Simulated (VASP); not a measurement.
Here is the system:

```yaml
crystal:
  lattice:
    - [1.76510, -6.75928, 0.00000]
    - [1.76510, 6.75928, 0.00000]
    - [0.00000, 0.00000, 3.56517]
  atoms:
    - { symbol: Ti, position: [0.88934, 0.09385, 0.74505] }
    - { symbol: Ti, position: [0.11506, 0.91223, 0.26489] }
    - { symbol: Si, position: [0.57465, 0.45054, 0.76027] }
    - { symbol: Si, position: [0.44995, 0.56376, 0.23079] }
    - { symbol: Si, position: [0.23345, 0.74240, 0.74078] }
    - { symbol: Si, position: [0.73754, 0.23721, 0.25822] }
```

All values below come from PBE GGA, VASP's PBE PAW potentials (set 64) (plane waves; VASP). Run with 300 eV cut-off, 8×8×8 Γ-centred mesh, Gaussian smearing of 0.20 eV, potentials Ti_sv Si.

At this cut-off the stress carries a Pulay error, which pulls relaxed volumes low.

Problem. Which forces act on the atoms, in eV/Å?

Solution. 
```tsv
atom	Fx	Fy	Fz
Ti1	0.510	0.339	-0.254
Ti2	-0.366	-0.117	-0.476
Si3	-0.093	0.105	-0.488
Si4	-0.359	0.254	1.072
Si5	0.105	-0.479	0.520
Si6	0.203	-0.102	-0.374
```

Problem. Give the stress tensor in GPa (positive for a compressed cell).

Solution. 
```
 2.17   0.10  -0.11
 0.10   0.87   0.52
-0.11   0.52   2.53
```
The pressure is its mean diagonal, 1.86 GPa.

The structure comes from a computed database's TiSi2 entry; how it stands against other phases isn't given here. The cell was not relaxed at this level, atoms are displaced from their ideal sites.
